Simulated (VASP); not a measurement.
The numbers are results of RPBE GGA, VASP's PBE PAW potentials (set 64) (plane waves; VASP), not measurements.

Input for VASP

### POSCAR
```
TlBr
1
    4.2014005354    -0.0000000000    -0.0000000000
    0.0000000000     4.2014005354     0.0000000000
   -0.0000000000     0.0000000000     4.2014005354
Tl Br
1 1
Direct
  0.0000000000   0.0000000000   0.0000000000
  0.5000000000   0.5000000000   0.5000000000
```

File KPOINTS:
```
Regular mesh
0
gamma
 6 6 6
```

INCAR:
```
# general
SYSTEM  = TlBr
PREC    = Accurate
ENCUT   = 520
LREAL   = .False.
LASPH   = .True.

# electronic loop
EDIFF   = 1E-6   # SCF stop (eV)
NELM    = 100
ALGO    = Normal   # blocked Davidson
LMAXMIX = 4   # l cut-off of mixed one-centre charges

# smearing
ISMEAR  = 0
SIGMA   = 0.05

# functional
GGA     = RP   # RPBE

# ions
IBRION  = 2
NSW     = 60   # most ionic steps
ISIF    = 3   # ions, shape and volume
EDIFFG  = -0.01   # ionic stop

# output
LWAVE   = .False.
LCHARG  = .False.
```

POTCAR, in this order: Tl_d Br (PBE.64 set). Program: vasp_std.

The resulting files:

### OSZICAR
```
       N       E                     dE             d eps       ncg     rms          rms(c)
DAV:   1     0.104871536695E+03    0.10487E+03   -0.95342E+03   568   0.121E+03
DAV:   2    -0.773769270301E+00   -0.10565E+03   -0.10226E+03   710   0.251E+02
DAV:   3    -0.540996711729E+01   -0.46362E+01   -0.46268E+01   620   0.462E+01
DAV:   4    -0.543789044972E+01   -0.27923E-01   -0.27921E-01   686   0.444E+00
DAV:   5    -0.543813159651E+01   -0.24115E-03   -0.24115E-03   620   0.414E-01    0.239E+00
DAV:   6    -0.507044934546E+01    0.36768E+00   -0.61876E-01   622   0.388E+00    0.144E+00
DAV:   7    -0.502664927471E+01    0.43800E-01   -0.24388E-01   578   0.223E+00    0.825E-01
DAV:   8    -0.503208191814E+01   -0.54326E-02   -0.34079E-02   578   0.129E+00    0.164E-01
DAV:   9    -0.503206132224E+01    0.20596E-04   -0.35158E-03   632   0.313E-01    0.122E-01
DAV:  10    -0.503261349575E+01   -0.55217E-03   -0.12333E-03   566   0.197E-01    0.379E-02
DAV:  11    -0.503261977829E+01   -0.62825E-05   -0.99560E-05   638   0.721E-02    0.904E-03
DAV:  12    -0.503262421172E+01   -0.44334E-05   -0.90944E-06   584   0.208E-02    0.327E-03
DAV:  13    -0.503262509495E+01   -0.88323E-06   -0.13467E-06   590   0.803E-03
   1 F= -.50326251E+01 E0= -.50326251E+01  d E =-.503263E+01
```

**OUTCAR**
```
------------------------ aborting loop because EDIFF is reached ----------------------------------------
  FORCE on cell =-STRESS in cart. coord.  units (eV):
  Direction    XX          YY          ZZ          XY          YZ          ZX
  --------------------------------------------------------------------------------------
  Total       -0.0071706     -0.0071706     -0.0071706     -0.0000000      0.0000000     -0.0000000
  in kB       -0.1549111     -0.1549111     -0.1549111     -0.0000000      0.0000000     -0.0000000
  external PRESSURE =      -0.1549111 kB  Pullay stress =       0.0000000 kB
  volume of cell :       74.16
      direct lattice vectors                 reciprocal lattice vectors
     4.201400535  0.000000000  0.000000000     0.238015869  0.000000000  0.000000000
     0.000000000  4.201400535  0.000000000     0.000000000  0.238015869  0.000000000
     0.000000000  0.000000000  4.201400535     0.000000000  0.000000000  0.238015869
  FREE ENERGIE OF THE ION-ELECTRON SYSTEM (eV)
  ---------------------------------------------------
  free  energy   TOTEN  =        -5.0326250950 eV

  energy  without entropy=       -5.0326250950  energy(sigma->0) =       -5.03262509

 reached required accuracy - stopping structural energy minimisation
```
(Selected blocks of OUTCAR.)

The compound is TlBr in the CsCl type structure. It was relaxed first, which changed the volume by +17 %. The start is the result of an earlier pass.
